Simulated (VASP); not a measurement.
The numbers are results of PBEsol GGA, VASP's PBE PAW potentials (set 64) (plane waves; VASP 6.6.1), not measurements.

The input files of a VASP run:

POSCAR:
```
GaP
3.9235840
  1.0000000170   0.0000000000   0.0000000000
  0.0000000000   1.0000000170   0.0000000000
  0.0000000000   0.0000000000   1.3585722872
Ga P
2 2
Direct
  0.0000000000   0.0000000000   0.0000000000
  0.5000000000   0.5000000000   0.5000000000
  0.5000000000   0.0000000000   0.2500000000
  0.0000000000   0.5000000000   0.7500000000
```

KPOINTS:
```
kpoints
0
gamma
6 6 4
```

**INCAR**
```
SYSTEM = GaP
PREC = Accurate; ENCUT = 400; LREAL = F
LASPH = T
EDIFF = 1E-6; NELM = 100; ALGO = Normal
LMAXMIX = 4
ISMEAR = 0; SIGMA = 0.05
GGA = PS
ISIF = 2
LWAVE = T; LCHARG = F; LORBIT = 11
```

**KPOINTS_OPT**
```
k-points along high-symmetry lines
15
Line-mode
Reciprocal
  0.000000   0.000000   0.000000 ! GAMMA
  0.500000   0.500000   0.000000 ! S

  0.000000   0.000000   0.000000 ! GAMMA
  0.000000   0.000000   0.500000 ! Z

  0.000000   0.000000   0.000000 ! GAMMA
  0.500000   0.000000   0.000000 ! X

  0.000000   0.000000   0.000000 ! GAMMA
  0.000000   0.500000   0.000000 ! Y

  0.000000   0.000000   0.000000 ! GAMMA
  0.500000   0.000000   0.500000 ! U

  0.000000   0.000000   0.000000 ! GAMMA
  0.000000   0.500000   0.500000 ! T

  0.500000   0.500000   0.000000 ! S
  0.500000   0.500000   0.500000 ! R

  0.000000   0.000000   0.500000 ! Z
  0.500000   0.500000   0.500000 ! R
```

POTCAR, in this order: Ga_d P (PBE.64 set). Program: vasp_std.

The run wrote:

**OSZICAR**
```
       N       E                     dE             d eps       ncg     rms          rms(c)
DAV:   1     0.205807497926E+03    0.20581E+03   -0.15680E+04  1358   0.205E+03
DAV:   2     0.115944841750E+01   -0.20465E+03   -0.20051E+03  1460   0.407E+02
DAV:   3    -0.197442424144E+02   -0.20904E+02   -0.20779E+02  1560   0.116E+02
DAV:   4    -0.203534102858E+02   -0.60917E+00   -0.60837E+00  1704   0.213E+01
DAV:   5    -0.203665503990E+02   -0.13140E-01   -0.13137E-01  1664   0.268E+00    0.574E+00
DAV:   6    -0.198811876902E+02    0.48536E+00   -0.10058E+00  1866   0.161E+01    0.346E+00
DAV:   7    -0.198113335663E+02    0.69854E-01   -0.37219E-01  1568   0.377E+00    0.135E+00
DAV:   8    -0.198071827375E+02    0.41508E-02   -0.66228E-02  1592   0.368E+00    0.217E-01
DAV:   9    -0.198067414015E+02    0.44134E-03   -0.87104E-03  1638   0.181E+00    0.631E-02
DAV:  10    -0.198068013680E+02   -0.59966E-04   -0.92962E-04  1588   0.321E-01    0.311E-02
DAV:  11    -0.198068733729E+02   -0.72005E-04   -0.23769E-04  1756   0.137E-01    0.221E-02
DAV:  12    -0.198068673660E+02    0.60070E-05   -0.33834E-05  1546   0.551E-02    0.187E-02
DAV:  13    -0.198068674607E+02   -0.94769E-07   -0.97619E-07  1108   0.935E-03
   1 F= -.19806867E+02 E0= -.19806867E+02  d E =-.134193E-15
       N       E                     dE             ncg
       N       E                     dE             ncg
       N       E                     dE             ncg
       N       E                     dE             ncg
```

### OUTCAR
```
------------------------ aborting loop because EDIFF is reached ----------------------------------------
  FORCE on cell =-STRESS in cart. coord.  units (eV):
  Direction    XX          YY          ZZ          XY          YZ          ZX
  --------------------------------------------------------------------------------------
  Total       -1.4910067     -1.4910067     -0.1438501      0.0000000      0.0000000      0.0000000
  in kB      -29.1110958    -29.1110958     -2.8085954      0.0000000      0.0000000      0.0000000
  external PRESSURE =     -20.3435956 kB  Pullay stress =       0.0000000 kB
  volume of cell :       82.06
      direct lattice vectors                 reciprocal lattice vectors
     3.923584067  0.000000000  0.000000000     0.254869013  0.000000000  0.000000000
     0.000000000  3.923584067  0.000000000     0.000000000  0.254869013  0.000000000
     0.000000000  0.000000000  5.330472489     0.000000000  0.000000000  0.187600631
  FREE ENERGIE OF THE ION-ELECTRON SYSTEM (eV)
  ---------------------------------------------------
  free  energy   TOTEN  =       -19.8068674607 eV

  energy  without entropy=      -19.8068674607  energy(sigma->0) =      -19.80686746

 total charge

# of ion       s       p       d       tot
------------------------------------------
    1        0.863   0.837  10.009  11.710
    2        0.863   0.837  10.009  11.710
    3        1.019   1.499   0.000   2.518
    4        1.019   1.499   0.000   2.518
--------------------------------------------------
tot          3.764   4.672  20.018  28.454
```
(Selected blocks of OUTCAR.)

OUTCAR:
```
 val. band max:        4.5702074158   @ k =   0.0000   0.0000   0.0000

 cond. band min:       5.7367093172   @ k =   0.0000   0.0000   0.2500


 Fermi energy:         4.8348266935

 k-point     1 :       0.0000    0.0000    0.0000
  band No.  band energies     occupation
      1     -10.1970      2.00000
      2     -10.0882      2.00000
      3     -10.0882      2.00000
      4     -10.0761      2.00000
      5     -10.0308      2.00000
      6     -10.0231      2.00000
      7     -10.0231      2.00000
      8      -9.9919      2.00000
      9      -9.9844      2.00000
     10      -9.9604      2.00000
     11      -7.9881      2.00000
     12      -4.9333      2.00000
     13      -2.1351      2.00000
     14       1.5882      2.00000
     15       1.5882      2.00000
     16       4.3615      2.00000
     17       4.3615      2.00000
     18       4.5702      2.00000
     19       5.8040      0.00000
     20       5.9096      0.00000
     21       6.0599      0.00000
     22       8.2155      0.00000

 k-point     2 :       0.1667    0.0000    0.0000
  band No.  band energies     occupation
      1     -10.1888      2.00000
      2     -10.1031      2.00000
      3     -10.0836      2.00000
      4     -10.0700      2.00000
      5     -10.0339      2.00000
      6     -10.0272      2.00000
      7     -10.0207      2.00000
      8      -9.9908      2.00000
      9      -9.9857      2.00000
     10      -9.9648      2.00000
     11      -7.7569      2.00000
     12      -4.9410      2.00000
     13      -2.0736      2.00000
     14       0.8571      2.00000
     15       1.7799      2.00000
     16       2.7035      2.00000
     17       3.8872      2.00000
     18       4.2293      2.00000
     19       6.0541      0.00000
     20       6.9993      0.00000
     21       7.4364      0.00000
     22       8.5040      0.00000

 k-point     3 :       0.3333    0.0000    0.0000
  band No.  band energies     occupation
      1     -10.1729      2.00000
...
```

The compound is GaP in the zinc blende structure. This cell is a film held at an in-plane strain of +2 % and +2 %.
